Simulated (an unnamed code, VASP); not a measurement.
# GeSe2 in two plane-wave programs

Wanted: the spread between two codes on one cell, functional and k mesh. The cell is taken from a series of runs on this material, whose earlier steps may have relaxed, scaled, displaced or heated it; both programs get it as it stands.

Program: the unnamed code. Level of theory: plane waves, with VASP 6.6.1 beside it; PBE. Results are calculated unless marked as measured.

## (1) Set-up

The cell holds 3 atoms: 1 Ge and 2 Se. Its edges and angles: a = 3.569 Å, b = 3.543 Å, c = 30.460 Å, α = 90.0°, β = 90.0°, γ = 120.2°. Vacuum lies along c.

## (2) the unnamed code: zone-centre phonons, PBE

The unnamed code runs on its PAW soft_1 files.

Second derivatives magnify differences that forces hide, and they need a tight electronic threshold.

The input, input.yaml:

```yaml
crystal:
  lattice:
    - [3.5694742282, 0.0, 0.0]
    - [-1.7847371141, 3.0606488711, 0.0]
    - [0.0, 0.0, 30.46]
  atoms:
    - { symbol: Ge, position: [0.3331781012, 0.6663562024, 0.3282994091] }
    - { symbol: Se, position: [0.6667442827, 0.3334885655, 0.3835289195] }
    - { symbol: Se, position: [0.6667442827, 0.3334885655, 0.2730698986] }
  periodic: [true, true, false]
kpoints:
  mp_grid: { grid: [15, 15, 1] }
hamiltonian:
  xc: pbe
  pseudopotentials: { kind: paw, paw: { folder: soft_1 } }
scf:
  occupations: { method: methfessel_paxton, width: 0.2 }
output:
  eigenvalues: true
phonons:
  method: dfpt
```

Run with:

```sh
> dft run input.yaml --threads 4 --pin off --max-ram 16384MiB --backend cpu --events-out ev --progress --plain --runs-dir out
```

Numbers of over 12 decimals in the logs are rounded to 6 here.

What it wrote:

```text
Warning: crystal.symmetry: narrowed to the stabiliser of the run's FFT grids — unitary ops 4 → 2. A phonons.method: dfpt run fills in the rows of the dynamical matrix that it does not solve by its symmetry operations, which is exact only for operations that map its FFT grids onto themselves: filled in by any other, the frequencies could depend on the order in which like atoms are typed, or, by more than the grids' own error, on where the crystal sits among the grids' points. Excluded: 2 operations. The run can therefore solve more perturbations, solve them on more k-points, or both, and cost more. [rest of the remark cut]
Engine: dft, aarch64-unknown-linux-gnu
Pseudopotentials: kind: paw
Pseudopotential: Ge, paw, valence charge 14, recommended cutoff 420 eV (normal), soft_1/Ge.paw
Pseudopotential: Se, paw, valence charge 16, recommended cutoff 420 eV (normal), soft_1/Se.paw
Functional definition: PBE
  parameter kappa = 0.804
  parameter beta = 0.066725
  exchange = pbe_x(kappa = kappa, mu = beta*pi^2/3)
  correlation = pbe_c(beta = beta)
Crystal: 3 atoms, lattice volume = 332.773 Å³
Basis set: ecut = 420 eV, 6419 PW (Γ), exchange–correlation on 48×48×432 points (8 copies of the dense FFT grid, shifted against one another)
Bands: 28, of which v1, the nominal top of the filled ones, is band 23 counted from 1 (22 counted from 0)
Symmetry: 4 space group operations
k-points: 64 of 225 (irreducible under 2 space group operations, time reversal used)
Non-local potential: Ge, projectors of the file, l = 0: 2, l = 1: 2, l = 2: 3, l = 3: 1
Non-local potential: Se, projectors of the file, l = 0: 2, l = 1: 2, l = 2: 3, l = 3: 1
PAW form: soft (Blöchl's): semilocal exchange-correlation on the pseudo side does not see the compensation charge
PAW one-centre angular grid: Ge, 590 points (default); XC on 64 Gauss nodes
PAW one-centre angular grid: Se, 590 points (default); XC on 64 Gauss nodes
Initial density: superposition of atomic densities (neutral atoms: chi_scale 0, normalization atom)
Initial wavefunctions: pseudopotential atomic-orbital guess
Functional: x = pbe(κ = 0.804, μ = 0.219515), c = pbe(β = 0.066725)
iter 1 solved again at ethr=1.28e-3 eV; its pass at ethr=3.10e-3 eV (dr2=5.87e-1 eV) is discarded
SCF iter   1: F=—  HF=-15232.811356 eV  |F-HF|=—  |Δ(HF+E_count)|=         —  Δρ=1.29e-2  dr2=5.90e-1  ethr=1.28e-3  ⟨swp⟩=1.7  Hψ=12707  notcnv=0
preconditioner: auto → LDOS  [metal: Δε(μ)=0.023 eV  Ē_g=9.693 eV  σ=0.200 eV  W_gap=0.10  n_scr=18 (ndim 8)  ℏωp=8.1 eV  f_vac=0.763  D(μ)=1.41/eV (n_scr^D=8)  β→1.0]
SCF iter   2: F=—  HF=-15232.692582 eV  |F-HF|=—  |Δ(HF+E_count)|=   1.19e-1  S|Δr|=    0.00e0  Δρ=3.89e-3  dr2=6.04e-2  ethr=1.28e-3  ⟨swp⟩=3.6  Hψ=3429  notcnv=0
SCF iter   3: F=—  HF=-15232.677145 eV  |F-HF|=—  |Δ(HF+E_count)|=   1.54e-2  S|Δr|=    0.00e0  Δρ=1.11e-3  dr2=7.13e-3  ethr=1.31e-4  ⟨swp⟩=3.6  Hψ=4609  notcnv=0  defer=17
SCF iter   4: F=—  HF=-15232.672986 eV  |F-HF|=—  |Δ(HF+E_count)|=   4.16e-3  S|Δr|=    0.00e0  Δρ=2.60e-4  dr2=2.58e-4  ethr=1.55e-5  ⟨swp⟩=3.6  Hψ=4198  notcnv=0  defer=17
SCF iter   5: F=—  HF=-15232.672927 eV  |F-HF|=—  |Δ(HF+E_count)|=   5.88e-5  S|Δr|=    0.00e0  Δρ=7.65e-5  dr2=3.26e-5  ethr=5.62e-7  ⟨swp⟩=2.7  Hψ=2764  notcnv=0  defer=17
SCF iter   6: F=—  HF=-15232.672931 eV  |F-HF|=—  |Δ(HF+E_count)|=   3.96e-6  S|Δr|=    0.00e0  Δρ=2.84e-5  dr2=4.98e-6  ethr=7.10e-8  ⟨swp⟩=3.0  Hψ=3022  notcnv=0  defer=17
SCF iter   7: F=—  HF=-15232.672932 eV  |F-HF|=—  |Δ(HF+E_count)|=   1.49e-6  S|Δr|=    0.00e0  Δρ=6.51e-6  dr2=1.52e-7  ethr=1.08e-8  ⟨swp⟩=2.6  Hψ=2535  notcnv=0  defer=17
SCF iter   8: F=—  HF=-15232.672969 eV  |F-HF|=—  |Δ(HF+E_count)|=   3.70e-5  S|Δr|=    0.00e0  Δρ=1.90e-6  dr2=2.75e-8  ethr=3.31e-10  ⟨swp⟩=3.0  Hψ=3831  notcnv=0  defer=17
SCF iter   9: F=—  HF=-15232.672969 eV  |F-HF|=—  |Δ(HF+E_count)|=   1.85e-8  S|Δr|=    0.00e0  Δρ=3.31e-7  dr2=2.25e-10  ethr=5.99e-11  ⟨swp⟩=2.9  Hψ=3545  notcnv=0  defer=17
SCF iter  10: F=-15232.672969 eV  HF=-15232.672969 eV  |F-HF|=8.06e-10  |Δ(HF+E_count)|=   4.11e-9  S|Δr|=    0.00e0  Δρ=6.05e-8  dr2=7.03e-12  ethr=1.00e-12  ⟨swp⟩=13.0  Hψ=13765  notcnv=0
SCF 1 converged in 10 iterations: F = -15232.672969 eV  dr2 = 7.03e-12
  greatest PAW one-centre occupation: 1.000 electrons in one spin orbital (limit 2), on the Se atom at site 2 (counted from 0), in its partial waves of l = 2
DFPT response loops at Γ: preconditioner auto → none (partly filled bands, converged f_vac=0.765); β = 0.50; Broyden in place of MSR1
SCF converged after 10 iterations
Stability not checked: this state was not tested for a lower state beside it, because cold or Methfessel-Paxton smearing, or corrected tetrahedra, fill the levels in a way that the test cannot read (fill_not_monotonic; see scf.lower_state_search)
Free energy (F): -15232.672969 eV
Harris-Foulkes:  -15232.672969 eV  (|F-HF|=8.06e-10)
Internal energy: -15232.679512 eV  (E = F + TS)
E sigma→0 (E₀):  -15232.674605 eV
Entropy (-TS):   0.006543 eV (2.181 meV/atom)
Fermi energy:    -5.597095 eV
Step filling:    the computed levels leave a gap of 0.0206 eV = 0.1 smearing widths at the electron count; against every level under it full and every level over it empty, smearing changes F+E_penalty+E_count by +3.908 meV and its σ→0 estimate by +2.273 meV
--- Per-component energies (eV) ---
  E_band       = -1543.544217
  E_kinetic    = 311.240383
  E_local      = -110915.871084  (includes V_loc(G=0)·N_el)
  E_nonlocal   = -490.527438
  E_hartree    = 55231.705135
  E_xc         = -239.989917
  E_vxc        = -243.333867  (∫ρ·V_xc dr)
  E_paw        = -6273.805531  (= ΣΔE_a)
  E_vpaw       = -668.461669  (= ΣTr[D̂ρ^β])
  E_aug_tail   = -0.000725  (compensation charges beyond the density's cutoff)
  E_ewald      = 47144.569664
  E_smearing   = 0.006543  (= −TS)
  E_closure    = -0.000000  (closes the sum)
  Σ components = -15232.672969   (vs F -15232.672969, Δ=0.00e0)
--- Band table (eV; the first three rows and the last of 64) ---
  k-point 0: bands = [... 19 lower, -6.1202, -6.0575, -5.1009, -5.0453, -5.0076, -1.7361 (-1.7361°), -1.6400 (-1.6400°), -1.5582, ... 1 higher]
  k-point 1: bands = [... 19 lower, -6.6930, -6.2381, -5.4171, -5.1602, -4.5824, -1.8324 (-1.8324°), -1.6164 (-1.6164°), -1.2755, ... 1 higher]
  k-point 2: bands = [... 19 lower, -7.6931, -6.5349, -6.2018, -5.3201, -4.2651, -2.1361, -1.3413 (-1.3413°), -0.7830, ... 1 higher]
  k-point 63: bands = [... 19 lower, -9.5325, -9.2131, -7.2768, -6.2276, -5.0403, -2.5994, -0.7767, -0.3659, ... 1 higher]
  ° read free of the cell's end (the report's vacuum.weakly_bound_levels)
--- Phonons (Γ-DFPT): 9 representative perturbations + reference, on 64 of 225 k-points (Σ response iterations 33) ---
  ASR residual: 7.054e-5 → 0.000e0 eV/Å²; symmetrization residual: 1.250e-5 eV/Å²
  The last average, over the group as it would stand without the narrowing to the FFT grids, took up to 8.969e-6 eV/Å² of the zone centre's force constants
  ASR residual per site (eV/Å²): 2.27e-5 4.58e-5 7.05e-5
  Γ frequencies (cm⁻¹): -92.11 -91.00 0.00 0.00 0.00 128.12 131.05 172.80 182.70
  non-analytic LO–TO correction: not included (Born effective charges unavailable; polar crystals: no LO–TO splitting at Γ)
```

Run time: 2.5 min. Hardware: 4 threads of Arm Neoverse V1, shared host; peak memory 2.1 GiB.

[end of part 1 of 2]

[Lines on the potential files, build, host, timing and source positions are cut from VASP's logs without a mark.]

[Logs are printed without paths, hosts, clocks, repeated set-up lines and the standing remarks that a program may print on its own settings, such as how far it seeks lower states.]

[Hosts, paths, dates, database ids (printed as entryN), source tags and the programs' standing remarks are cut or masked in the printed files.]

[VASP runs that did not converge can be left out without a line of their own.]
